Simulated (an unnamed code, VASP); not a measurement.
# Cross-check of Al3GaO6 between VASP and the unnamed code, part 3 of 3

Wanted: the spread between two codes on one cell, functional and k mesh. The cell is generated by rule, not measured, and may not be a known phase. The cell is taken from a series of runs on this material, whose earlier steps may have relaxed, scaled, displaced or heated it; both programs get it as it stands.

VASP 6.6.1 and the unnamed code.

So far: The structure; the unnamed code: zone-centre phonons, LDA; VASP: zone-centre phonons, LDA.

## (3) VASP: zone-centre phonons, LDA (continued)

Level of this step: LDA; plane waves and PAW (O, Al, Ga_d); invented cell (VASP).

Numbers of over 12 decimals in the logs are rounded to 6 here.

OUTCAR, selected parts (step 3):

```text
ion  position               nearest neighbor table
   1  0.556  0.935  0.251-   8 1.85   9 1.85   7 1.94  10 2.07
   2  0.251  0.556  0.935-   8 1.85   9 1.85   7 1.94  10 2.07
   3  0.935  0.251  0.556-   8 1.85   9 1.85   7 1.94  10 2.07
   4  0.443  0.042  0.765-   7 1.85  10 1.89   9 1.95   8 1.96
   5  0.765  0.443  0.042-   7 1.85  10 1.89   9 1.95   8 1.96
   6  0.042  0.765  0.443-   7 1.85  10 1.89   9 1.95   8 1.96
   7  0.151  0.151  0.151-   5 1.85   4 1.85   6 1.85   1 1.94   3 1.94   2 1.94  10 2.69   9 2.80
                             9 2.80   9 2.80
   8  0.647  0.647  0.647-   3 1.85   1 1.85   2 1.85   4 1.96   5 1.96   6 1.96   9 2.67  10 2.82
                            10 2.82  10 2.82   9 3.22   9 3.22   9 3.22
   9  0.852  0.852  0.852-   2 1.85   1 1.85   3 1.85   4 1.95   6 1.95   5 1.95   8 2.67   7 2.80
                             7 2.80   7 2.80   8 3.22   8 3.22   8 3.22
  10  0.358  0.358  0.358-   6 1.89   4 1.89   5 1.89   1 2.07   2 2.07   3 2.07   7 2.69   8 2.82
                             8 2.82   8 2.82

  LATTYP: Found a trigonal (rhomboedric) cell.
 ALAT       =     5.1363180360
 COS(alpha) =     0.5662010943

 Subroutine GETGRP returns: Found  3 space group operations
 (whereof  3 operations were pure point group operations)

The static configuration has the point symmetry C_3 .

 Found     40 irreducible k-points:

   k-points           NKPTS =     40   k-points in BZ     NKDIM =     40   number of bands    NBANDS=     39

   dimension x,y,z NGX =    42 NGY =   42 NGZ =   42
   dimension x,y,z NGXF=    84 NGYF=   84 NGZF=   84

   ENCUT  =  600.0 eV  44.10 Ry    6.64 a.u.  10.26 10.26 10.26*2*pi/ulx,y,z

   NELECT =      58.0000    total number of electrons

 k-points in reciprocal lattice and weights: Automatic mesh
   0.00000000  0.00000000  0.00000000       0.005
   0.16666667  0.00000000  0.00000000       0.028
   0.33333333 -0.00000000  0.00000000       0.028
   0.50000000  0.00000000  0.00000000       0.014
   0.16666667  0.16666667 -0.00000000       0.028
   0.33333333  0.16666667  0.00000000       0.028
  -0.33333333  0.00000000 -0.16666667       0.028
   0.50000000  0.16666667  0.00000000       0.028
   0.50000000 -0.00000000 -0.16666667       0.028
[...]
-0.33333333  0.50000000  0.33333333       0.028
   0.50000000  0.50000000  0.50000000       0.005

 average (electrostatic) potential at core
       1 -68.4161       2 -68.4161       3 -68.4161       4 -68.5790       5 -68.5790
       6 -68.5790       7 -69.7779       8 -69.8497       9 -69.7947      10 -63.2179

   2 f  =   22.252094 THz   139.814028 2PiTHz  742.249949 cm-1    92.027223 meV
             X         Y         Z           dx          dy          dz
     -0.906130  1.364329  7.543468     0.022559   -0.393841    0.337033
     -0.728479 -1.466897  7.543468    -0.222791    0.019862   -0.141700
      1.634609  0.102567  7.543468     0.258161    0.025490   -0.195333
      0.958472 -1.441353  5.413653    -0.013142    0.427607   -0.328258
      0.769012  1.550738  5.413653     0.258571   -0.046536    0.155267
     -1.727485 -0.109385  5.413653    -0.287906   -0.044775    0.172991
      0.000000  0.000000  1.960840    -0.102383   -0.071150    0.000000
      0.000000  0.000000  8.402749    -0.105960    0.079727   -0.000000
      0.000000  0.000000 11.068515     0.084506    0.090743   -0.000000
      0.000000  0.000000  4.652209     0.069745   -0.055958    0.000000

   3 f  =   22.239959 THz   139.737784 2PiTHz  741.845181 cm-1    91.977039 meV
             X         Y         Z           dx          dy          dz
     -0.906130  1.364329  7.543468     0.046413   -0.243269    0.325416
     -0.728479 -1.466897  7.543468     0.187470    0.161829    0.325416
      1.634609  0.102567  7.543468    -0.233883    0.081440    0.325416
      0.958472 -1.441353  5.413653     0.005307    0.241913   -0.320127
      0.769012  1.550738  5.413653    -0.212156   -0.116360   -0.320127
     -1.727485 -0.109385  5.413653     0.206849   -0.125552   -0.320127
      0.000000  0.000000  1.960840     0.000000    0.000000    0.073672
      0.000000  0.000000  8.402749     0.000000   -0.000000   -0.086006
      0.000000  0.000000 11.068515    -0.000000   -0.000000   -0.041469
      0.000000  0.000000  4.652209    -0.000000    0.000000    0.025979

   4 f  =   20.279781 THz   127.421623 2PiTHz  676.460683 cm-1    83.870398 meV
             X         Y         Z           dx          dy          dz
     -0.906130  1.364329  7.543468    -0.232258   -0.023767    0.014494
     -0.728479 -1.466897  7.543468     0.136712   -0.189258    0.014494
      1.634609  0.102567  7.543468     0.095547    0.213025    0.014494
      0.958472 -1.441353  5.413653    -0.517467    0.011550   -0.012298
      0.769012  1.550738  5.413653     0.248731   -0.453915   -0.012298
     -1.727485 -0.109385  5.413653     0.268736    0.442365   -0.012298
      0.000000  0.000000  1.960840    -0.000000   -0.000000   -0.128735
      0.000000  0.000000  8.402749     0.000000    0.000000    0.073062
      0.000000  0.000000 11.068515     0.000000   -0.000000   -0.066638
      0.000000  0.000000  4.652209     0.000000    0.000000    0.072942

   5 f  =   18.710500 THz   117.561538 2PiTHz  624.115098 cm-1    77.380375 meV
             X         Y         Z           dx          dy          dz
     -0.906130  1.364329  7.543468    -0.491958    0.042634   -0.030120
     -0.728479 -1.466897  7.543468     0.209057   -0.447365   -0.030120
      1.634609  0.102567  7.543468     0.282901    0.404731   -0.030120
      0.958472 -1.441353  5.413653     0.225431    0.110319   -0.049253
      0.769012  1.550738  5.413653    -0.208254    0.140070   -0.049253
     -1.727485 -0.109385  5.413653    -0.017177   -0.250388   -0.049253
      0.000000  0.000000  1.960840    -0.000000   -0.000000    0.127104
      0.000000  0.000000  8.402749     0.000000    0.000000    0.191923
      0.000000  0.000000 11.068515     0.000000   -0.000000   -0.128457
      0.000000  0.000000  4.652209     0.000000    0.000000   -0.004586

   6 f  =   18.658411 THz   117.234253 2PiTHz  622.377596 cm-1    77.164953 meV
             X         Y         Z           dx          dy          dz
     -0.906130  1.364329  7.543468    -0.250823    0.003198   -0.018674
     -0.728479 -1.466897  7.543468     0.294261    0.313067    0.084675
      1.634609  0.102567  7.543468     0.290073   -0.313923   -0.066002
      0.958472 -1.441353  5.413653    -0.314168    0.019641    0.001445
      0.769012  1.550738  5.413653     0.267623    0.344835    0.031130
     -1.727485 -0.109385  5.413653     0.258354   -0.321609   -0.032575
      0.000000  0.000000  1.960840    -0.042033    0.126701    0.000000
      0.000000  0.000000  8.402749    -0.157245   -0.111634    0.000000
      0.000000  0.000000 11.068515    -0.152851    0.090883   -0.000000
      0.000000  0.000000  4.652209    -0.042045   -0.087645    0.000000

   7 f  =   18.658411 THz   117.234253 2PiTHz  622.377596 cm-1    77.164953 meV
             X         Y         Z           dx          dy          dz
     -0.906130  1.364329  7.543468     0.001637    0.473164   -0.086993
     -0.728479 -1.466897  7.543468     0.311506   -0.071920    0.027325
      1.634609  0.102567  7.543468    -0.315485   -0.067732    0.059668
      0.958472 -1.441353  5.413653    -0.008937    0.455374   -0.036780
      0.769012  1.550738  5.413653     0.316257   -0.126418    0.019641
     -1.727485 -0.109385  5.413653    -0.350186   -0.117148    0.017139
      0.000000  0.000000  1.960840    -0.126701   -0.042033   -0.000000
      0.000000  0.000000  8.402749     0.111634   -0.157245   -0.000000
      0.000000  0.000000 11.068515    -0.090883   -0.152851    0.000000
      0.000000  0.000000  4.652209     0.087645   -0.042045    0.000000

   8 f  =   17.628218 THz   110.761363 2PiTHz  588.014074 cm-1    72.904421 meV
             X         Y         Z           dx          dy          dz
     -0.906130  1.364329  7.543468     0.064081    0.312530   -0.145568
     -0.728479 -1.466897  7.543468    -0.302699   -0.100769   -0.145568
      1.634609  0.102567  7.543468     0.238618   -0.211760   -0.145568
      0.958472 -1.441353  5.413653    -0.087289    0.296875   -0.138636
      0.769012  1.550738  5.413653    -0.213457   -0.224032   -0.138636
     -1.727485 -0.109385  5.413653     0.300746   -0.072843   -0.138636
      0.000000  0.000000  1.960840     0.000000    0.000000    0.350891
      0.000000  0.000000  8.402749    -0.000000    0.000000   -0.061165
      0.000000  0.000000 11.068515    -0.000000    0.000000    0.398631
      0.000000  0.000000  4.652209    -0.000000    0.000000   -0.019775

   9 f  =   17.060167 THz   107.192189 2PiTHz  569.065910 cm-1    70.555149 meV
             X         Y         Z           dx          dy          dz
     -0.906130  1.364329  7.543468     0.066981   -0.067027    0.292656
     -0.728479 -1.466897  7.543468     0.182329   -0.341847   -0.188071
      1.634609  0.102567  7.543468    -0.113346   -0.304331   -0.104584
      0.958472 -1.441353  5.413653    -0.109046   -0.049300    0.295334
      0.769012  1.550738  5.413653     0.002946   -0.169212   -0.209085
     -1.727485 -0.109385  5.413653    -0.156897   -0.206244   -0.086248
      0.000000  0.000000  1.960840     0.251093    0.190289   -0.000000
      0.000000  0.000000  8.402749    -0.061178    0.394143    0.000000
      0.000000  0.000000 11.068515    -0.153459    0.267222   -0.000000
      0.000000  0.000000  4.652209     0.038214    0.015399    0.000000
    [... 271 further lines ...]
      0.000000  0.000000 11.068515    -0.330655    0.003181   -0.000000
      0.000000  0.000000  4.652209    -0.531777    0.005225   -0.000000

 MACROSCOPIC STATIC DIELECTRIC TENSOR IONIC CONTRIBUTION
 ------------------------------------------------------
           6.256187     0.000000     0.000000
           0.000000     6.256187     0.000000
          -0.000000     0.000000     9.032380
 ------------------------------------------------------

 ELASTIC MODULI CONTR FROM IONIC RELAXATION (kBar)
 Direction    XX          YY          ZZ          XY          YZ          ZX
 --------------------------------------------------------------------------------
 XX        -409.9078    193.1210    134.6519     -0.1321    126.3092     24.8129
 YY         193.1210   -409.9078    134.6519     -0.1321   -126.3092    -24.8129
 ZZ         134.6519    134.6519   -255.2544     -0.2968     -0.0000      0.0000
 XY          -0.1321     -0.1321     -0.2968   -301.5282    -24.1207    124.2454
 YZ         126.3092   -126.3092     -0.0000    -24.1207   -190.9171      1.1011
 ZX          24.8129    -24.8129      0.0000    124.2454      1.1011   -187.7403
 --------------------------------------------------------------------------------

 PIEZOELECTRIC TENSOR IONIC CONTR  for field in x, y, z        (C/m^2)
          XX          YY          ZZ          XY          YZ          ZX
  --------------------------------------------------------------------------------
  x    -0.14236     0.14236     0.00000    -0.08853     0.03502     0.09966
  y    -0.08853     0.08853    -0.00000     0.14236     0.10075    -0.03474
  z     0.04132     0.04132    -0.39654    -0.00136    -0.00000    -0.00000
```

## (4) Side by side

Known differences besides the potentials themselves: the two LDA forms differ slightly; fixed occupations in the unnamed code, narrow Gaussian smearing in VASP; the cutoff is 420 eV in the unnamed code and 600 eV in VASP; VASP's log shows a relativistic correction to its local exchange, the unnamed code's none. Total energies have different zeros and are not compared.

Both answers:

| quantity | unnamed code | VASP | difference |
| --- | --- | --- | --- |
| ε∞ xx | 3.51 | 3.47 | +0.90 % |
| ε∞ yy | 3.51 | 3.47 | +0.90 % |
| ε∞ zz | 3.44 | 3.41 | +0.89 % |
| Born charge of O1 (mean of the diagonal) (e) | -2.01 | -2.00 | -0.02 |
| Born charge of Al7 (mean of the diagonal) (e) | 2.98 | 2.96 | +0.03 |
| Born charge of Ga10 (mean of the diagonal) (e) | 3.13 | 3.12 | +0.01 |

Zone-centre modes by rising frequency (cm⁻¹; imaginary ones negative):

```
program                                                                                                                                                                                                          modes
 unnamed    0.0, 0.0, 0.0, 223.1, 279.3, 279.3, 355.8, 359.3, 359.3, 398.3, 400.6, 400.6, 418.9, 418.9, 438.8, 438.8, 512.0, 531.3, 531.3, 551.1, 562.4, 562.4, 579.7, 615.2, 615.2, 618.0, 672.1, 733.7, 733.7, 735.9
   VASP  -0.1, -0.1, -0.1, 227.0, 283.2, 283.2, 359.2, 360.7, 360.7, 401.3, 403.8, 403.8, 423.5, 423.5, 442.7, 442.7, 514.4, 536.9, 536.9, 554.2, 569.1, 569.1, 588.0, 622.4, 622.4, 624.1, 676.5, 741.8, 742.2, 742.2
```

The two lists differ in the order or number of single and degenerate modes, so they aren't paired one by one; the r.m.s. figure in the results sets the two lists side by side in order.

## (5) Outcome

```yaml
r_m_s_difference_of_the_optical_zone_centre_modes_each_program_s_sorted_by_frequency_zone_centre_phonons_lda: 5.2 cm⁻¹
difference_in_eps_infinity_xx_zone_centre_phonons_lda: +0.9 %
```

What this shows: The r.m.s. difference of the optical zone-centre modes, each program's sorted by frequency is 5.2 cm⁻¹ (zone-centre phonons, LDA). Among the rows given in per cent, the largest difference of the zone-centre phonons, LDA pair is in ε∞ xx, +0.9 %. Such differences can come from data sets, numerical settings and the points named under the comparisons, not from the functional's error against experiment.

Wall times of the underlying runs (LDA, Al3GaO6, 10 atoms, k-mesh 6×6×6), on shared hosts:

| program | run | cutoff | hardware | wall time |
| --- | --- | --- | --- | --- |
| VASP | DFPT phonons and dielectric response | 600 eV | 2 MPI ranks of Intel Xeon Platinum 8259CL at 2.50GHz (Skylake/Cascade Lake) | not given |
| unnamed code | DFPT phonons | 420 eV | 8 threads of Arm Neoverse N1 | 3.4 min |

[Lines on the potential files, build, host, timing and source positions are cut from VASP's logs without a mark.]

[Logs are printed without paths, hosts, clocks, repeated set-up lines and the standing remarks that a program may print on its own settings, such as how far it seeks lower states.]

[Hosts, paths, dates, database ids (printed as entryN), source tags and the programs' standing remarks are cut or masked in the printed files.]

[VASP runs that did not converge can be left out without a line of their own.]
